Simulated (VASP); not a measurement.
# SnCl2 (R3m) in VASP: a series of runs, part 2 of 2

VASP 6.6.1. The steps go on from the part before.

**3. Single point, HSE06**

File POSCAR:

```
SnCl2
1.0
    2.0039346333      1.1569722000      6.2438445291
   -2.0039346333      1.1569722000      6.2438445291
    0.0000000000     -2.3139444000      6.2438445291
Sn Cl
1 2
Direct
    0.0000828255      0.0000828255      0.0000828255
    0.4241129295      0.4241129295      0.4241129295
    0.2424709117      0.2424709117      0.2424709117
```

File INCAR.step1:

```
ALGO = Normal ; EDIFF = 1E-5
ENCUT = 520 ; GGA = PE
ISIF = 2 ; ISMEAR = 0
LASPH = T ; LCHARG = F
LREAL = F ; LWAVE = T
NBANDS = 21 ; NELM = 100
PREC = Accurate ; SIGMA = 0.01
```

File INCAR.step2:

```
ALGO = Normal ; EDIFF = 1E-6
ENCUT = 520 ; GGA = PE
HFSCREEN = 0.2079 ; ISIF = 2
ISMEAR = 0 ; ISTART = 1
LASPH = T ; LCHARG = F
LHFCALC = T ; LREAL = F
LWAVE = F ; NBANDS = 21
NELM = 100 ; PREC = Accurate
PRECFOCK = Normal ; SIGMA = 0.01
```

File KPOINTS:

```
k-points
0
Gamma
  4 4 4
```

Potentials or basis: VASP PAW PBE potentials, release 64 (Sn_d, Cl).

The run is started by

```bash
cat potpaw_PBE.64/Sn_d/POTCAR potpaw_PBE.64/Cl/POTCAR > POTCAR
cp INCAR.step1 INCAR
mpirun -np 1 vasp_std > vasp.out
cp INCAR.step2 INCAR
mpirun -np 1 vasp_std > vasp.out
```

OUTCAR:

```text
EDIFF = 1E-6
   ENCUT = 520
   GGA = PE
   HFSCREEN = 0.2079
   ISIF = 2
   ISMEAR = 0
   ISTART = 1
   LASPH = T
   LHFCALC = T
   LREAL = F
   NELM = 100
   PREC = Accurate
   PRECFOCK = Normal

 ion  position               nearest neighbor table
   1  0.000  0.000  0.000-   2 2.87   2 2.87   2 2.87   3 2.87   3 2.87   3 2.87
   2  0.424  0.424  0.424-   1 2.87   1 2.87   1 2.87
   3  0.242  0.242  0.242-   1 2.87   1 2.87   1 2.87

  LATTYP: Found a trigonal (rhomboedric) cell.
 ALAT       =     6.6588237092
 COS(alpha) =     0.8188651301

  Lattice vectors:

 A1 = (   2.0039346333,   1.1569722000,   6.2438445291)
 A2 = (  -2.0039346333,   1.1569722000,   6.2438445291)
 A3 = (   0.0000000000,  -2.3139444000,   6.2438445291)

Analysis of symmetry for initial positions (statically):
=====================================================================
 Subroutine PRICEL returns:
 Original cell was already a primitive cell.

 Routine SETGRP: Setting up the symmetry group for a
 trigonal (rhombohedral) supercell.

 Subroutine GETGRP returns: Found  6 space group operations
 (whereof  6 operations were pure point group operations)
 out of a pool of 12 trial point group operations.

The static configuration has the point symmetry C_3v.

Analysis of symmetry for dynamics (positions and initial velocities):
=====================================================================
 Subroutine PRICEL returns:
 Original cell was already a primitive cell.

 Routine SETGRP: Setting up the symmetry group for a
 trigonal (rhombohedral) supercell.

 Subroutine GETGRP returns: Found  6 space group operations
 (whereof  6 operations were pure point group operations)
 out of a pool of 12 trial point group operations.

The dynamic configuration has the point symmetry C_3v.

 Subroutine INISYM returns: Found  6 space group operations
 (whereof  6 operations are pure point group operations),
[... 111 lines left out ...]
   GGA     = PE    functional components
   LHFCALC =     T    Hartree Fock is set to
   PRECFOCK=normal    Normal, Fast or Accurate (Low or Medium for compatibility)
   ENCUT4O =  -1.0   cutoff for four orbital integrals eV
   NKREDX  =     1    reduce k-point grid by
   NKREDY  =     1    reduce k-point grid by
   NKREDZ  =     1    reduce k-point grid by
   AEXX    =    0.2500 exact exchange contribution
   HFSCREEN=    0.2079 screening length (either q_TF or 0.3 A-1)
   HFSCREENC=   0.2079 screening length for correlation (either q_TF or 0.3 A-1)
   ENCUTFOCK=  -1.0 apply spherical cutoff to Coloumb kernel
   IVDW    =     0    specifies the selected vdW correction
   LEPSILON=     F    determine dielectric tensor
   LRPA    =     F    only Hartree local field effects (RPA)
 non-spin polarized calculation
 Gauss-broadening in eV      SIGMA  =   0.01
  energy-cutoff  :      520.00
  volume of cell :       86.86
 maximum number of plane-waves:      2358
 NGX is ok and might be reduce to    50
  NGX = 40; NGY = 40; NGZ = 40

 number of electron      28.0000001 magnetization

 Free energy of the ion-electron system (eV)
  ---------------------------------------------------
  ext. energy  EPLUGINS =         0.00000000
  ---------------------------------------------------
  free energy    TOTEN  =       -12.28143514 eV

  energy without entropy =      -12.28143514  energy(sigma->0) =      -12.28143514

 E-fermi :   1.5651     XC(G=0):  -7.0153

 val. band max:        1.4422933633   @ k =  -0.2500   0.2500   0.0000
 cond. band min:       4.6967347206   @ k =   0.5000   0.0000  -0.0000
 fundamental gap:      3.2544413573
 Fermi energy:         1.5651403116

 k-point     1 :       0.0000    0.0000    0.0000
  band No.  band energies     occupation
      1     -21.1874      2.00000
      2     -21.1874      2.00000
      3     -21.1477      2.00000
      4     -21.1446      2.00000
      5     -21.1446      2.00000
      6     -14.5718      2.00000
[... 301 lines left out ...]
     20      12.2182      0.00000
     21      12.2182      0.00000

------------------------ aborting loop because EDIFF is reached ----------------------------------------

  FORCE on cell =-STRESS in cart. coord.  units (eV):
  Direction    XX          YY          ZZ          XY          YZ          ZX
  --------------------------------------------------------------------------------------
  -------------------------------------------------------------------------------------
  Total        0.6577870      0.6577870      0.3146597      0.0000000     -0.0000000      0.0000000
  in kB       12.1334989     12.1334989      5.8041943      0.0000000     -0.0000000      0.0000000
  external PRESSURE =      10.0237307 kB  Pullay stress =       0.0000000 kB

 VOLUME and BASIS-vectors are now :
 -----------------------------------------------------------------------------
  energy-cutoff  :      520.00
  volume of cell :       86.86
      direct lattice vectors                 reciprocal lattice vectors
     2.003934633  1.156972200  6.243844529     0.249509137  0.144054167  0.053385912
    -2.003934633  1.156972200  6.243844529    -0.249509137  0.144054167  0.053385912
     0.000000000 -2.313944400  6.243844529     0.000000000 -0.288108334  0.053385912

 POSITION                                       TOTAL-FORCE (eV/Angst)
 -----------------------------------------------------------------------------------
      0.00000      0.00000      0.00155         0.000000     -0.000000     -0.004185
      0.00000      0.00000      7.94429         0.000000      0.000000     -0.120987
      0.00000      0.00000      4.54185         0.000000     -0.000000      0.125172
 -----------------------------------------------------------------------------------
    total drift:                                0.000013     -0.000017     -0.000018

  FREE ENERGIE OF THE ION-ELECTRON SYSTEM (eV)
  ---------------------------------------------------
  free  energy   TOTEN  =       -12.2814351372 eV

  energy  without entropy=      -12.2814351372  energy(sigma->0) =      -12.28143514
```

OUTCAR.step1:

```text
EDIFF = 1E-5
   ENCUT = 520
   GGA = PE
   ISIF = 2
[... 526 lines left out ...]
      0.00000      0.00000      0.00155         0.000000      0.000000     -0.005817
      0.00000      0.00000      7.94429         0.000000      0.000000      0.020489
      0.00000      0.00000      4.54185         0.000000      0.000000     -0.014672
 -----------------------------------------------------------------------------------
    total drift:                                0.000000     -0.000000     -0.000118

  FREE ENERGIE OF THE ION-ELECTRON SYSTEM (eV)
  ---------------------------------------------------
  free  energy   TOTEN  =       -10.1052152553 eV

  energy  without entropy=      -10.1052152553  energy(sigma->0) =      -10.10521526
```

OSZICAR.step1:

```text
N       E                     dE             d eps       ncg     rms          rms(c)
DAV:   1     0.264556228715E+03    0.26456E+03   -0.13091E+04   556   0.152E+03
DAV:   2     0.236691907498E+02   -0.24089E+03   -0.22829E+03   604   0.414E+02
DAV:   3    -0.947491339559E+01   -0.33144E+02   -0.32709E+02   672   0.132E+02
DAV:   4    -0.107225664036E+02   -0.12477E+01   -0.12458E+01   646   0.283E+01
DAV:   5    -0.107641188761E+02   -0.41552E-01   -0.41550E-01   798   0.532E+00    0.557E+00
DAV:   6    -0.101335310732E+02    0.63059E+00   -0.16049E+00   764   0.747E+00    0.345E+00
DAV:   7    -0.101038825196E+02    0.29649E-01   -0.28189E-01   681   0.249E+00    0.181E+00
DAV:   8    -0.101051482050E+02   -0.12657E-02   -0.40328E-02   621   0.160E+00    0.198E-01
DAV:   9    -0.101045955210E+02    0.55268E-03   -0.67674E-03   688   0.502E-01    0.149E-01
DAV:  10    -0.101049839433E+02   -0.38842E-03   -0.74252E-04   626   0.141E-01    0.803E-02
DAV:  11    -0.101052115908E+02   -0.22765E-03   -0.28063E-04   631   0.995E-02    0.240E-02
DAV:  12    -0.101052152553E+02   -0.36646E-05   -0.20734E-05   649   0.313E-02
   1 F= -.10105215E+02 E0= -.10105215E+02  d E =-.104289E-32
```

Wall time 57 min (1 thread of Intel Xeon 6975P-C (Granite Rapids), shared host); peak memory 0.47 GiB.

What came out:

```yaml
Free_energy: -12.2814 eV
Pressure: 1.0 GPa
Largest_force: 0.125 eV/Å
Band_gap_on_the_k_mesh: 3.25 eV (least direct gap 3.72 eV)
```

Forces on the atoms (eV/Å):
```
Sn   0.000  0.000 -0.004
Cl   0.000  0.000 -0.121
Cl   0.000  0.000  0.125
```

Stress tensor (GPa, compression positive):
```
1.21 0.00 0.00
0.00 1.21 0.00
0.00 0.00 0.58
```

Caveat: the k points lie up to 0.46 Å⁻¹ apart; the PAW data sets were made with another functional, which shifts forces and pressure a little; spin-orbit coupling is left out, which moves the levels of the heavy elements. A k mesh can miss the band edges.
